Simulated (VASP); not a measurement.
**Cu2Te in VASP 6.6.1, single-point calculation**

INCAR

```
ENCUTT = 520
IBRION = -1
GGA = CA
NBANDS = 21
NSW = 0
EDIFF = 1E-7
LASPH = .TRUE.
ISMEAR = -1
LCHARG = .FALSE.
PREC = Accurate
ISIF = 2
LWAVE = .FALSE.
LREAL = .FALSE.
NELM = 74
SIGMA = 0.02
```

KPOINTS

```
KPOINTS created by Atomic Simulation Environment
0
Gamma
8 8 8
0 0 0
```

POSCAR

```
Te Cu
 1.0000000000000000
    -0.0000000000000000    3.0595730700638626    3.0595730700638626
     3.0595730700638626    0.0000000000000000    3.0595730700638626
     3.0595730700638626    3.0595730700638626   -0.0000000000000000
 Te  Cu
   1   2
Cartesian
  0.0000000000000000 -0.0000000000000000  0.0000000000000000
  1.5297865350319313  1.5297865350319313  1.5297865350319313
  4.5893596050957948  4.5893596050957948  4.5893596050957948
```

The recommended LDA PAW datasets give the neutral cell 28 valence electrons.

Command

```
mpirun -np 1 vasp_std
```

OSZICAR

```
N       E                     dE             d eps       ncg     rms          rms(c)
DAV:   1     0.150602869245E+03    0.15060E+03   -0.84294E+03  1218   0.110E+03
DAV:   2    -0.584243087484E+01   -0.15645E+03   -0.14870E+03  1228   0.258E+02
DAV:   3    -0.135979268409E+02   -0.77555E+01   -0.75694E+01  1524   0.783E+01
DAV:   4    -0.137937816145E+02   -0.19585E+00   -0.19563E+00  1571   0.111E+01
DAV:   5    -0.138016597256E+02   -0.78781E-02   -0.78777E-02  1645   0.200E+00    0.119E+01
DAV:   6    -0.136744197365E+02    0.12724E+00   -0.16768E+01  1393   0.889E+01    0.715E+00
DAV:   7    -0.127065061613E+02    0.96791E+00   -0.40346E+00  1386   0.503E+01    0.259E+00
DAV:   8    -0.127108266217E+02   -0.43205E-02   -0.21395E-01  1904   0.694E+00    0.105E+00
DAV:   9    -0.126985954407E+02    0.12231E-01   -0.37621E-02  1452   0.437E+00    0.298E-01
DAV:  10    -0.126987250686E+02   -0.12963E-03   -0.16192E-03  1902   0.514E-01    0.204E-01
DAV:  11    -0.126984899159E+02    0.23515E-03   -0.14729E-03  1403   0.902E-01    0.311E-02
DAV:  12    -0.126984811478E+02    0.87681E-05   -0.10098E-04  1918   0.179E-01    0.231E-02
DAV:  13    -0.126984808979E+02    0.24994E-06   -0.30047E-06  1840   0.136E-02    0.935E-03
DAV:  14    -0.126984806428E+02    0.25514E-06   -0.17109E-06  1518   0.283E-02    0.318E-03
DAV:  15    -0.126984806301E+02    0.12608E-07   -0.73647E-08   832   0.402E-03
   1 F= -.12698481E+02 E0= -.12698323E+02  d E =-.314848E-03
```

From OUTCAR

```
k-points           NKPTS =     29   k-points in BZ     NKDIM =     29   number of bands    NBANDS=     21

   NELECT =      28.0000    total number of electrons

   dimension x,y,z NGX =    24 NGY =   24 NGZ =   24
   dimension x,y,z NGXF=    48 NGYF=   48 NGZF=   48

  energy-cutoff  :      295.52
  volume of cell :       57.28
      direct lattice vectors                 reciprocal lattice vectors
     0.000000000  3.059573070  3.059573070    -0.163421493  0.163421493  0.163421493
     3.059573070  0.000000000  3.059573070     0.163421493 -0.163421493  0.163421493
     3.059573070  3.059573070  0.000000000     0.163421493  0.163421493 -0.163421493

 k-points in reciprocal lattice and weights: KPOINTS created by Atomic Simulation Env
   0.00000000  0.00000000  0.00000000       0.002
   0.12500000  0.00000000  0.00000000       0.016
   0.25000000  0.00000000  0.00000000       0.016
   0.37500000  0.00000000  0.00000000       0.016
   0.50000000  0.00000000  0.00000000       0.008
   0.12500000  0.12500000  0.00000000       0.012
   0.25000000  0.12500000  0.00000000       0.047
   0.37500000  0.12500000  0.00000000       0.047
   ...

 E-fermi :   7.2180

 k-point     1 :       0.0000    0.0000    0.0000
  band No.  band energies     occupation
      1      -6.4372      2.00000
      2       2.2298      2.00000
      3       2.2298      2.00000
      4       2.2298      2.00000
      5       3.4323      2.00000
      6       3.4323      2.00000
      7       4.3512      2.00000
      8       4.3512      2.00000
      9       4.3512      2.00000
     10       4.6725      2.00000
     11       4.6725      2.00000
     12       7.0517      1.99951
     13       7.3268      0.00867
     14       7.3268      0.00867
     15       7.3268      0.00867
     16       9.5091      0.00000
     17       9.5091      0.00000
     18       9.5091      0.00000
     19      11.4524      0.00000
     20      14.9027      0.00000
     21      14.9027      0.00000

 k-point     2 :       0.1250    0.0000    0.0000
  band No.  band energies     occupation
      1      -6.3235      2.00000
      2       1.9725      2.00000
      3       2.2538      2.00000
      4       2.2538      2.00000
      5       3.4677      2.00000
      6       3.4677      2.00000
      7       4.2972      2.00000
      8       4.3197      2.00000
      9       4.3197      2.00000
     10       4.6033      2.00000
     11       4.6033      2.00000
     12       5.9856      2.00000
     13       7.0847      1.99745
     14       7.0847      1.99745
     15       7.7741      0.00000
     16       9.6825      0.00000
     17       9.9050      0.00000
     18       9.9050      0.00000
     19      12.5413      0.00000
     20      14.1141      0.00000
     21      14.1141      0.00000

 ...

  Total       -2.3444504     -2.3444504     -2.3444504     -0.0000000      0.0000000     -0.0000000
  in kB      -65.5751268    -65.5751268    -65.5751268     -0.0000000      0.0000000     -0.0000000
  external PRESSURE =     -65.5751268 kB  Pullay stress =       0.0000000 kB

 POSITION                                       TOTAL-FORCE (eV/Angst)
 -----------------------------------------------------------------------------------
      0.00000      0.00000      0.00000        -0.000000      0.000000      0.000000
      1.52979      1.52979      1.52979        -0.000000     -0.000000     -0.000000
      4.58936      4.58936      4.58936         0.000000      0.000000      0.000000
 -----------------------------------------------------------------------------------
    total drift:                                0.000000      0.000000      0.000000

  FREE ENERGIE OF THE ION-ELECTRON SYSTEM (eV)
  ---------------------------------------------------
  free  energy   TOTEN  =       -12.6984806301 eV

  energy  without entropy=      -12.6981657825  energy(sigma->0) =      -12.69832321
```

It converged. Results: gap between bands v and c on the k mesh -0.10 eV (bands overlap: a metal); least direct gap on the k mesh 0.00 eV; pressure -6.6 GPa. Band v is the last that the valence electrons fill when counted band by band, and c is the next.

These settings aren't sound, so the numbers aren't properties of the crystal.

The fault: misspelt tag.

On sound settings LDA gives a gap of -0.10 eV on its mesh and a pressure of -5.1 GPa for the intended cell. This run's energy (σ→0) differs from it by 0 meV an atom.

The run took about 12 s on one core of a shared host (Intel Xeon Platinum 8488C) and held 0.13 GiB at most.
